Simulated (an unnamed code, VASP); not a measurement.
**Cross-check of TiS2 (1T-TiS2, 2 layers, AB stacking) between VASP and the unnamed code**

Wanted: the spread between two codes on one cell, functional and k mesh. Of the first pair: The structure shown is the start of the unnamed-code relaxation below; VASP solves that cell, so the two are compared at the walk's first step.

Main program and level: unnamed code; plane waves, with VASP 6.6.1 beside it; PBE with D3(BJ).

**1. The structure**

The cell holds 6 atoms: 4 S and 2 Ti. Its edges and angles: a = 3.410 Å, b = 3.410 Å, c = 25.528 Å, α = 90.0°, β = 90.0°, γ = 120.0°. Vacuum lies along c.

Coordinates:

```cif
data_structure
_symmetry_space_group_name_H-M 'P 1'
_symmetry_Int_Tables_number 1
_cell_length_a 3.4100
_cell_length_b 3.4100
_cell_length_c 25.5278
_cell_angle_alpha 90.000
_cell_angle_beta 90.000
_cell_angle_gamma 120.000
_cell_volume 257.07
loop_
_atom_site_label
_atom_site_type_symbol
_atom_site_fract_x
_atom_site_fract_y
_atom_site_fract_z
_atom_site_occupancy
S1 S 0.66667 0.33333 0.31338 1
S2 S 0.33333 0.66667 0.43536 1
S3 S 0.00000 0.00000 0.56464 1
S4 S 0.66667 0.33333 0.68662 1
Ti5 Ti 0.00000 0.00000 0.37437 1
Ti6 Ti 0.33333 0.66667 0.62563 1
```

**2. The unnamed code: relaxation, PBE with D3(BJ)**

The unnamed code runs on its default PAW (the set named soft_2) files.

The two programs are compared at the cell with which this relaxation starts, whose forces are those of its first step.

input.yaml reads:

```yaml
crystal:
  lattice:
    - [3.41, 0.0, 0.0]
    - [-1.705, 2.9531466269, 0.0]
    - [0.0, 0.0, 25.5277657845]
  atoms:
    - { symbol: S, position: [0.6666666667, 0.3333333333, 0.3133842604] }
    - { symbol: Ti, position: [0.0, 0.0, 0.3743743783] }
    - { symbol: S, position: [0.3333333333, 0.6666666667, 0.4353644963] }
    - { symbol: S, position: [0.0, 0.0, 0.5646355037] }
    - { symbol: Ti, position: [0.3333333333, 0.6666666667, 0.6256256217] }
    - { symbol: S, position: [0.6666666667, 0.3333333333, 0.6866157396] }
kpoints:
  mp_grid: { grid: [12, 12, 1] }
hamiltonian:
  xc: pbe
  dispersion: d3bj
scf:
  occupations: { method: fermi_dirac, width: 0.05 }
  convergence: { dr2_threshold: 1.0e-08 }
efield:
  axis: 3
  dipole_correction: true
  ramp_position: 0.97
  ramp_width: 0.04
relax:
  f_tol: 0.01
  cell: { fix: [c, alpha, beta] }
output:
  write_potential: true
  write_density: true
  volumetric_format: npy
```

Run with:

```
> dft run input.yaml --threads 4 --pin off --max-ram 8192MiB --backend cpu --events-out ev --progress --plain --runs-dir out
```

Numbers of over 12 decimals in the logs are rounded to 6 here.

The log of the run:

```text
Warning: relax.cell: scf.convergence.dr2_threshold = 1e-8 eV is looser than the 6e-10 eV advised for a relaxation that steers and ends on the stress (1e-10 eV for each atom of the cell: 6). What an SCF threshold leaves in a stress goes as its square root, and in the free energy as the threshold itself, and one threshold admits the most on a small cell: [figures from the program's tests cut] Set scf.convergence.dr2_threshold to 6e-10 eV or tighter. The threshold is an SCF's pass mark: one that does not reach it within its budget of iterations ends unconverged, or closes short of it on a stop that the run arms, and scf.convergence.dr2_threshold's page says what that costs each kind of run
Engine: dft, aarch64-unknown-linux-gnu
Pseudopotentials: kind: paw
Pseudopotential: S, paw, valence charge 6, recommended cutoff 420 eV (normal), S.paw
Pseudopotential: Ti, paw, valence charge 12, recommended cutoff 420 eV (normal), Ti.paw
Functional definition: PBE
  parameter kappa = 0.804
  parameter beta = 0.066725
  exchange = pbe_x(kappa = kappa, mu = beta*pi^2/3)
  correlation = pbe_c(beta = beta)
Crystal: 6 atoms, lattice volume = 257.070 Å³
Basis set: ecut = 420 eV, 5005 PW (Γ), exchange–correlation on 48×48×360 points (8 copies of the dense FFT grid, shifted against one another)
Bands: 30, of which v1, the nominal top of the filled ones, is band 24 counted from 1 (23 counted from 0)
Symmetry: 6 space group operations
k-points: 19 of 144 (time reversal used)
Non-local potential: S, projectors of the file, l = 0: 2, l = 1: 2, l = 2: 2
Non-local potential: Ti, projectors of the file, l = 0: 3, l = 1: 2, l = 2: 3, l = 3: 1
PAW form: soft (Blöchl's): semilocal exchange-correlation on the pseudo side does not see the compensation charge
PAW one-centre angular grid: S, 110 points (default); XC on 64 Gauss nodes
PAW one-centre angular grid: Ti, 590 points (default); XC on 64 Gauss nodes
Initial density: superposition of atomic densities (neutral atoms: chi_scale 0, normalization atom), corrected by the library's trained network
Initial wavefunctions: pseudopotential atomic-orbital guess
Functional: x = pbe(κ = 0.804, μ = 0.219515), c = pbe(β = 0.066725)
SCF iter   1: F=—  HF=-8616.770125 eV  |F-HF|=—  |Δ(HF+E_count)|=         —  Δρ=1.41e-3  dr2=1.20e-2  ethr=1.77e-3  p=0.001 e·Å  D=5.22e-4 V/Å  ΔV_dip=-0.01 eV  dr2_dipole=5.05e-5  V_vac-E_F(+/−)=5.96/5.98 eV  ⟨swp⟩=6.6  Hψ=2639  notcnv=0
efield: sawtooth ramp at fractional position 0.9700 (set: `efield.ramp_position`, or a place that a band, a saddle search or an elastic batch's reference lends), width 0.0400; the density the first Hamiltonian is built on has a dipole p = 0.001 e·Å; the dipole correction subtracts the counter field D = 5.22e-4 V/Å, which shifts the + side's vacuum level by -0.01 eV against the − side's; the planar-averaged density in the ramp window peaks in size at 5.4e-5 e/Å³
preconditioner: auto → LDOS  [metal: Δε(μ)=0.052 eV  Ē_g=6.196 eV  σ=0.050 eV  W_gap=0.25  n_scr=16 (ndim 8)  ℏωp=13.1 eV  f_vac=0.498  D(μ)=1.36/eV (n_scr^D=6)  β→1.0]
SCF iter   2: F=—  HF=-8616.778044 eV  |F-HF|=—  |Δ(HF+E_count)|=   7.92e-3  Δρ=2.40e-3  dr2=4.78e-2  ethr=2.50e-5  p=-0.000 e·Å  D=-2.23e-4 V/Å  ΔV_dip=0.01 eV  dr2_dipole=2.82e-5  V_vac-E_F(+/−)=6.04/6.03 eV  ⟨swp⟩=3.1  Hψ=1423  notcnv=0
SCF iter   3: F=—  HF=-8616.773672 eV  |F-HF|=—  |Δ(HF+E_count)|=   4.37e-3  Δρ=3.89e-4  dr2=9.62e-4  ethr=2.50e-5  p=-0.000 e·Å  D=-5.73e-6 V/Å  ΔV_dip=0.00 eV  dr2_dipole=1.06e-8  V_vac-E_F(+/−)=5.92/5.92 eV  ⟨swp⟩=2.0  Hψ=909  notcnv=0
SCF iter   4: F=—  HF=-8616.773611 eV  |F-HF|=—  |Δ(HF+E_count)|=   6.11e-5  Δρ=1.14e-4  dr2=2.45e-4  ethr=2.00e-6  p=0.000 e·Å  D=2.01e-5 V/Å  ΔV_dip=-0.00 eV  dr2_dipole=1.69e-7  V_vac-E_F(+/−)=5.92/5.92 eV  ⟨swp⟩=2.0  Hψ=777  notcnv=0
SCF iter   5: F=—  HF=-8616.773590 eV  |F-HF|=—  |Δ(HF+E_count)|=   2.12e-5  Δρ=2.95e-5  dr2=6.21e-6  ethr=5.11e-7  p=0.000 e·Å  D=9.64e-9 V/Å  ΔV_dip=-0.00 eV  dr2_dipole=2.02e-12  V_vac-E_F(+/−)=5.93/5.93 eV  ⟨swp⟩=2.1  Hψ=783  notcnv=0
SCF iter   6: F=—  HF=-8616.773296 eV  |F-HF|=—  |Δ(HF+E_count)|=   2.94e-4  Δρ=5.31e-6  dr2=5.86e-8  ethr=1.29e-8  p=-0.000 e·Å  D=-3.56e-6 V/Å  ΔV_dip=0.00 eV  dr2_dipole=2.33e-9  V_vac-E_F(+/−)=5.93/5.93 eV  ⟨swp⟩=2.0  Hψ=844  notcnv=0
SCF iter   7: F=-8616.773296 eV  HF=-8616.773296 eV  |F-HF|=6.20e-8  |Δ(HF+E_count)|=   2.21e-7  Δρ=2.12e-6  dr2=9.09e-9  ethr=2.08e-11  p=0.000 e·Å  D=7.77e-7 V/Å  ΔV_dip=-0.00 eV  dr2_dipole=6.86e-11  V_vac-E_F(+/−)=5.93/5.93 eV  ⟨swp⟩=9.6  Hψ=3955  notcnv=0
SCF 1 converged in 7 iterations: F = -8616.773296 eV  dr2 = 9.09e-9
[...]
SCF iter   3: F=—  HF=-8617.294807 eV  |F-HF|=—  |Δ(HF+E_count)|=   3.62e-3  Δρ=8.55e-4  dr2=5.54e-3  ethr=1.62e-5  p=0.000 e·Å  D=5.74e-6 V/Å  ΔV_dip=-0.00 eV  dr2_dipole=1.14e-8  V_vac-E_F(+/−)=5.84/5.84 eV  ⟨swp⟩=2.4  Hψ=847  notcnv=0
SCF iter   4: F=—  HF=-8617.294424 eV  |F-HF|=—  |Δ(HF+E_count)|=   3.83e-4  Δρ=1.12e-4  dr2=2.65e-5  ethr=1.15e-5  p=0.000 e·Å  D=3.36e-6 V/Å  ΔV_dip=-0.00 eV  dr2_dipole=3.66e-9  V_vac-E_F(+/−)=5.83/5.83 eV  ⟨swp⟩=2.0  Hψ=675  notcnv=0
[...]
efield: sawtooth ramp at fractional position 0.9700 (set: `efield.ramp_position`, or a place that a band, a saddle search or an elastic batch's reference lends), width 0.0400; the density the first Hamiltonian is built on has a dipole p = 0.000 e·Å; the dipole correction subtracts the counter field D = 4.30e-7 V/Å, which shifts the + side's vacuum level by -0.00 eV against the − side's; the planar-averaged density in the ramp window peaks in size at 3.7e-7 e/Å³
eigensolver tolerance schedule: the retry pair's looser diagonalisation over-reported the residual by 10365.00 of it (diagonalisation noise at an unbounded share of the residual, at the tolerance the schedule requests for it); recorded, not acted on — ethr = c·dr2/N_el stays at c = 1.0e-1
preconditioner: auto → LDOS  [metal: Δε(μ)=0.052 eV  Ē_g=6.582 eV  σ=0.050 eV  W_gap=0.25  n_scr=16 (ndim 8)  ℏωp=13.3 eV  f_vac=0.529  D(μ)=0.74/eV (n_scr^D=4)  β→1.0]
SCF iter   2: F=—  HF=-8617.293985 eV  |F-HF|=—  |Δ(HF+E_count)|=   2.64e-4  Δρ=5.01e-6  dr2=1.46e-7  ethr=1.30e-10  p=-0.000 e·Å  D=-2.09e-6 V/Å  ΔV_dip=0.00 eV  dr2_dipole=1.02e-10  V_vac-E_F(+/−)=5.83/5.83 eV  ⟨swp⟩=4.1  Hψ=1742  notcnv=0
SCF iter   3: F=—  HF=-8617.293985 eV  |F-HF|=—  |Δ(HF+E_count)|=  6.44e-10  Δρ=5.29e-6  dr2=1.95e-7  ethr=1.30e-10  p=0.000 e·Å  D=2.91e-7 V/Å  ΔV_dip=-0.00 eV  dr2_dipole=7.94e-11  V_vac-E_F(+/−)=5.83/5.83 eV  ⟨swp⟩=2.2  Hψ=933  notcnv=0
SCF iter   4: F=—  HF=-8617.293985 eV  |F-HF|=—  |Δ(HF+E_count)|=   1.69e-8  Δρ=1.39e-6  dr2=1.24e-8  ethr=1.30e-10  p=0.000 e·Å  D=3.05e-7 V/Å  ΔV_dip=-0.00 eV  dr2_dipole=1.82e-11  V_vac-E_F(+/−)=5.83/5.83 eV  ⟨swp⟩=2.0  Hψ=766  notcnv=0
SCF iter   5: F=-8617.293985 eV  HF=-8617.293985 eV  |F-HF|=3.12e-9  |Δ(HF+E_count)|=  8.89e-10  Δρ=4.23e-7  dr2=3.41e-9  ethr=2.08e-11  p=-0.000 e·Å  D=-2.13e-7 V/Å  ΔV_dip=0.00 eV  dr2_dipole=3.90e-12  V_vac-E_F(+/−)=5.82/5.82 eV  ⟨swp⟩=10.3  Hψ=3889  notcnv=0
SCF 7 converged in 5 iterations: F = -8617.293985 eV  dr2 = 3.41e-9
relax step   7: F+E_penalty+E_count = -8617.29398454 eV  Δ(F+E_penalty+E_count) = +1.756e-4 eV  max|allowed force component| = 4.843e-3 eV/Å  Δτ_max = 0.0000 Å  P = -0.009 GPa  Ω = 250.260 Å³  fix = [c, alpha, beta]  reactions: c -0.031 GPa  stress off target by 1.68e-3 GPa on what of the cell is left free  SCF on the basis re-selected at this cell (its energy is not comparable with the rows above)  (5 SCF iters)
basis re-selected at this cell: Δ(F+E_penalty+E_count) = +1.756e-4 eV, ΔP = +0.001 GPa vs the last step (what re-selecting the basis moved, of the pressure what is left beyond the Pulay correction that the steps carried, after the strain that the cell walked since its last selection, with what the two solves' SCF thresholds leave and, on support functions, any second-order correction that the steps lacked; it is no m [...]
SCF converged after 5 iterations
Free energy (F): -8617.293985 eV
Harris-Foulkes:  -8617.293985 eV  (|F-HF|=3.12e-9)
Internal energy: -8617.287787 eV  (E = F + TS)
E sigma→0 (E₀):  -8617.290886 eV
Entropy (-TS):   -0.006198 eV (-1.033 meV/atom)
Fermi energy:    0.395570 eV
Dipole field:    D = 0.000002 V/Å  (p = 0.000003 e·Å, saw-weighted, corrected)
Work function:   Φ+ = 5.8251 eV   Φ− = 5.8251 eV
Levels:          The Fermi level and band energies are counted from a zero that moves with the ramp; work functions are not
--- Per-component energies (eV) ---
  E_band       = -782.505966
  E_kinetic    = 972.526133
  E_local      = -33179.437396  (includes V_loc(G=0)·N_el)
  E_nonlocal   = 125.570433
  E_hartree    = 16126.246077
  E_xc         = -585.496494
  E_vxc        = -596.370708  (∫ρ·V_xc dr)
  E_paw        = -4493.795579  (= ΣΔE_a)
  E_vpaw       = -357.292605  (= ΣTr[D̂ρ^β])
  E_aug_tail   = 0.000265  (compensation charges beyond the density's cutoff)
  E_efield     = 0.000000  (sawtooth field / dipole correction)
  E_vefield    = -0.000027  (∫n·V_field dr)
  E_ewald      = 12419.077669
  E_disp       = -1.978896  (pairwise vdW)
  E_smearing   = -0.006198  (= −TS)
  E_closure    = 0.000000  (closes the sum)
  Σ components = -8617.293985   (vs F -8617.293985, Δ=0.00e0)
--- Forces (eV/Å), atoms counted from 1 ---
  atom   1  S      0.00000000    -0.00000000     0.00101546
  atom   2  Ti     0.00000000     0.00000000     0.00262942
  atom   3  S      0.00000000     0.00000000     0.00484037
  atom   4  S      0.00000000    -0.00000000    -0.00484328
  atom   5  Ti     0.00000000    -0.00000000    -0.00262822
  atom   6  S      0.00000000     0.00000000    -0.00101598
  max |Σ_I F_I| component: 2.24e-6 eV/Å
--- Stress (GPa, compression-positive) ---
        0.001681       0.000000       0.000000
        0.000000       0.001681      -0.000000
        0.000000      -0.000000      -0.031201
  P = ⅓ Tr σ = -0.0093 GPa (-0.093 kbar)
--- Band table (eV; the first three rows and the last of 19) ---
  k-point 0: bands = [... 20 lower, 0.5116, 0.5116, 0.5880, 0.5880, 0.9589, 0.9589, 0.9636, 0.9636, ... 2 higher]
  k-point 1: bands = [... 20 lower, -0.2069, -0.1426, 0.0972, 0.1647, 1.1102, 1.1462, 1.3457, 1.3813, ... 2 higher]
  k-point 2: bands = [... 20 lower, -0.8041, -0.4013, -0.3271, -0.2285, 1.0033, 1.0825, 1.7695, 1.8168, ... 2 higher]
  k-point 18: bands = [... 20 lower, -2.0085, -1.9836, -1.8229, -1.8229, 1.7205, 1.7205, 2.0674, 2.1397, ... 2 higher]
--- Relaxed structure (6 steps of the walk, 6 accepted, 1 SCFs on fresh bases) ---
  F+E_penalty+E_count = -8617.29398454 eV   max|allowed force component| = 4.843e-3 eV/Å   (the final SCF, on the basis selected at the relaxed cell)
  cell:  # Å, volume = 250.2598 Å³
    - [3.364525, -1.6829053975003797e-18, 0]
    - [-1.682263, 2.913764, 0]
    - [0, 0, 25.5277657845]
  atoms:
    - { symbol: S, position: [0.666667, 0.333333, 0.329671] }
    - { symbol: Ti, position: [3.1958089504042365e-18, 0, 0.385910] }
    - { symbol: S, position: [0.333333, 0.666667, 0.441846] }
    - { symbol: S, position: [-1.7956699968530293e-18, 0, 0.558154] }
    - { symbol: Ti, position: [0.333333, 0.666667, 0.614090] }
    - { symbol: S, position: [0.666667, 0.333333, 0.670329] }
```

It took 23 s on 4 threads of Arm Neoverse V2, shared host; peak memory 0.57 GiB.

(Part 1 of 2 ends here.)

[Lines on the potential files, build, host, timing and source positions are cut from VASP's logs without a mark.]

[Logs are printed without paths, hosts, clocks, repeated set-up lines and the standing remarks that a program may print on its own settings, such as how far it seeks lower states.]

[Hosts, paths, dates, database ids (printed as entryN), source tags and the programs' standing remarks are cut or masked in the printed files.]

[VASP runs that did not converge can be left out without a line of their own.]
